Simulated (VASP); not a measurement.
Here is the system:

```
Au
1.0
    0.00000     2.08613     1.99158
    2.05501     0.00000     1.99158
    2.05501     2.08613     0.00000
Au
1
Direct
  0.00000   0.00000   0.00000
```

All values below come from PBE GGA, VASP's PBE PAW potentials (set 64) (plane waves; VASP). Numerical set-up: 400 eV cut-off, 14×14×14 Γ-centred mesh, first-order Methfessel-Paxton smearing of 0.10 eV, potentials Au.

### Question
Give the stress tensor in GPa (positive for a compressed cell).

### Answer

```
7.93  0.00  0.00
0.00  7.48  0.00
0.00  0.00  8.67
```
The pressure is its mean diagonal, 8.03 GPa.

The compound is Au in the fcc structure. The cell was not relaxed at this level, and the lattice is strained from cubic to orthorhombic.
